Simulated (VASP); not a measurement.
OSZICAR of a VASP run on WSe₂:

### OSZICAR
```
       N       E                     dE             d eps       ncg     rms          rms(c)
DAV:   1    -0.432790785267E+02   -0.43279E+02   -0.64962E-04  1054   0.217E-01    0.323E-02
DAV:   2    -0.432790334537E+02    0.45073E-04   -0.47042E-04  1182   0.117E-01    0.188E-02
DAV:   3    -0.432790298702E+02    0.35836E-05   -0.30947E-05  1144   0.346E-02    0.462E-03
DAV:   4    -0.432790295108E+02    0.35937E-06   -0.44472E-06   916   0.113E-02
   1 F= -.45690290E+02 E0= -.45690290E+02  d E =-.282135E-13
```

Which electronic solver shows in the log?

It is blocked Davidson (ALGO = Normal, or the opening steps of other solvers). The INCAR had ALGO = Normal.

Can the final energy be trusted as converged?

Self-consistency was reached. It stopped with EDIFF = 1E-6, NELM = 100 (PBE GGA with D3 dispersion (Becke-Johnson damping), plane waves, VASP's PBE PAW potentials (set 64)).

The cell is a sheet with vacuum, built from WSe2 (2H layered).
